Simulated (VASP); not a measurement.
Output of a VASP run:

File OSZICAR:
```
       N       E                     dE             d eps       ncg     rms          rms(c)
DAV:   1     0.205809513078E+03    0.20581E+03   -0.15021E+04  1692   0.221E+03
DAV:   2     0.117285560865E+02   -0.19408E+03   -0.19225E+03  1692   0.439E+02
DAV:   3    -0.705470614398E+01   -0.18783E+02   -0.18656E+02  1890   0.144E+02
DAV:   4    -0.768004722983E+01   -0.62534E+00   -0.62441E+00  1894   0.288E+01
DAV:   5    -0.770427140945E+01   -0.24224E-01   -0.24223E-01  2278   0.528E+00    0.325E+00
DAV:   6    -0.766202579333E+01    0.42246E-01   -0.30217E-02  2030   0.241E+00    0.190E+00
DAV:   7    -0.764149318763E+01    0.20533E-01   -0.51637E-02  1828   0.256E+00    0.170E-01
DAV:   8    -0.764328953237E+01   -0.17963E-02   -0.53446E-03  1804   0.922E-01    0.615E-02
DAV:   9    -0.764371897756E+01   -0.42945E-03   -0.61797E-04  2050   0.159E-01    0.168E-02
DAV:  10    -0.764372940605E+01   -0.10428E-04   -0.36617E-05  1996   0.626E-02    0.578E-03
DAV:  11    -0.764373353256E+01   -0.41265E-05   -0.88703E-06  1782   0.189E-02    0.186E-03
DAV:  12    -0.764373375626E+01   -0.22370E-06   -0.23002E-07  1430   0.373E-03    0.626E-04
DAV:  13    -0.764373371934E+01    0.36914E-07   -0.40613E-08  1306   0.172E-03
   1 F= -.83199883E+01 E0= -.83200474E+01  d E =0.177245E-03
```

### OUTCAR
```
------------------------ aborting loop because EDIFF is reached ----------------------------------------
  Edisp (eV):   -0.67625
  FORCE on cell =-STRESS in cart. coord.  units (eV):
  Direction    XX          YY          ZZ          XY          YZ          ZX
  --------------------------------------------------------------------------------------
  Total       0.56211     0.56211     0.56211     0.00000     0.00000    -0.00000
  in kB      13.14787    13.14787    13.14787     0.00000     0.00000    -0.00000
  external pressure =       13.15 kB  Pullay stress =        0.00 kB
  volume of cell :       68.50
      direct lattice vectors                 reciprocal lattice vectors
     0.000000000  3.247500131  3.247500131    -0.153964582  0.153964582  0.153964582
     3.247500131  0.000000000  3.247500131     0.153964582 -0.153964582  0.153964582
     3.247500131  3.247500131  0.000000000     0.153964582  0.153964582 -0.153964582
 POSITION                                       TOTAL-FORCE (eV/Angst)
 -----------------------------------------------------------------------------------
      0.00000      0.00000      0.00000        -0.000000     -0.000000     -0.000000
      1.62375      1.62375      1.62375         0.000000      0.000000      0.000000
 -----------------------------------------------------------------------------------
    total drift:                                0.000000      0.000000      0.000000
  FREE ENERGIE OF THE ION-ELECTRON SYSTEM (eV)
  ---------------------------------------------------
  free  energy   TOTEN  =        -8.3199882742 eV

  energy  without entropy=       -8.3201655190  energy(sigma->0) =       -8.32004736
```
(Selected blocks of OUTCAR.)

### POSCAR
```
Sn
1
    0.0000000000     3.2475001309     3.2475001309
    3.2475001309     0.0000000000     3.2475001309
    3.2475001309     3.2475001309     0.0000000000
Sn
2
Direct
  0.0000000000   0.0000000000   0.0000000000
  0.2500000000   0.2500000000   0.2500000000
```

Problem. Reconstruct the remaining input files.

Solution. One answer among several that fit: the input of the run itself, PBE GGA with D4 dispersion, plane waves, VASP's PBE PAW potentials (set 64).

### KPOINTS
```
Automatic mesh
0
Gamma
10 10 10
0 0 0
```

### INCAR
```
SYSTEM = Sn
PREC = Accurate; ENCUT = 520; LREAL = F
LASPH = T
EDIFF = 1E-7; NELM = 100; ALGO = Normal
LMAXMIX = 4
ISMEAR = 1; SIGMA = 0.1
GGA = PE; IVDW = 13
ISIF = 2
LWAVE = F; LCHARG = F
```

POTCAR, in this order: Sn_d (PBE.64 set). Program: vasp_std.

The compound is Sn in the diamond structure, grey tin, stable below 13 °C. This cell is one point of a volume scan, at 0.97 of the reference volume.
